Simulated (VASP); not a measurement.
Given:

```
CELL_PARAMETERS angstrom
      5.50644     0.00000     0.00000
      0.00000     3.89364     0.00000
      0.00000     0.00000    26.22243
ATOMIC_POSITIONS crystal
  Tl 0.25000 0.00000 0.34480
  Tl 0.75000 0.00000 0.44425
  Tl 0.25000 0.00000 0.55575
  Tl 0.75000 0.00000 0.65520
  Cl 0.75000 0.50000 0.34646
  Cl 0.25000 0.50000 0.44214
  Cl 0.75000 0.50000 0.55786
  Cl 0.25000 0.50000 0.65354
```

All values below come from PBE GGA, VASP's PBE PAW potentials (set 64) (plane waves; VASP). Settings: PREC = Normal, 400 eV cut-off, 4×5×1 Γ-centred mesh, Gaussian smearing of 0.050 eV, potentials Tl_d Cl.

Question: Predict the energy per atom (σ→0).

Answer: 
```yaml
energy per atom (σ→0): -286.7 kJ/mol-atom
```

Total energies compare only between runs with the same potentials, cut-off and functional.

The cell is a thin slab with vacuum, built from TlCl (CsCl type): (110) face.
